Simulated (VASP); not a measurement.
Data:

```
Ba
1.0
   -1.83175     1.83175     1.83175
    1.83175    -1.83175     1.83175
    1.83175     1.83175    -1.83175
Ba
1
Direct
  0.00000   0.00000   0.00000
```

Method: LDA (Ceperley-Alder, Perdew-Zunger), VASP's LDA PAW potentials (set 64) (plane waves; VASP). Numerical set-up: 500 eV cut-off, 14×14×14 Γ-centred mesh, first-order Methfessel-Paxton smearing of 0.10 eV, potentials Ba_sv.

Energy and stress use the plane-wave basis of the starting cell.

Problem. The ions, cell shape and volume at an external pressure of 45.0 GPa are relaxed. Give the cell that the relaxation ends in.

Solution. 
```
Ba
1.0
   -1.77021     1.77021     1.77021
    1.77021    -1.77021     1.77021
    1.77021     1.77021    -1.77021
Ba
1
Cartesian
  0.00000   0.00000   0.00000
```
Space group Im-3m (229), at a tolerance of 0.03 Å.

Problem. How do energy and volume change from the first to the last step?

Solution. The energy (σ→0) changes by +549.2 meV/atom and the volume by -9.7 %, in 5 ionic steps.

```json
[
 {"step": "1", "E(σ→0) (eV)": "-0.7917", "max force (eV/Å)": "0.000", "pressure (GPa)": "30.00", "volume (Å³)": "24.58"},
 {"step": "2", "E(σ→0) (eV)": "2.2060", "max force (eV/Å)": "0.000", "pressure (GPa)": "131.85", "volume (Å³)": "17.27"},
 {"step": "3", "E(σ→0) (eV)": "-0.3151", "max force (eV/Å)": "0.000", "pressure (GPa)": "42.87", "volume (Å³)": "22.45"},
 {"step": "4", "E(σ→0) (eV)": "-0.2679", "max force (eV/Å)": "0.000", "pressure (GPa)": "44.26", "volume (Å³)": "22.28"},
 {"step": "5", "E(σ→0) (eV)": "-0.2426", "max force (eV/Å)": "0.000", "pressure (GPa)": "45.07", "volume (Å³)": "22.19"}
]
```

The crystal is elemental Ba held in the bcc structure, which is hypothetical at this pressure: real barium leaves bcc for other phases at much lower pressure. This run relaxes it under an external pressure of 45 GPa. Symmetry was kept, so distortions that lower it aren't found.
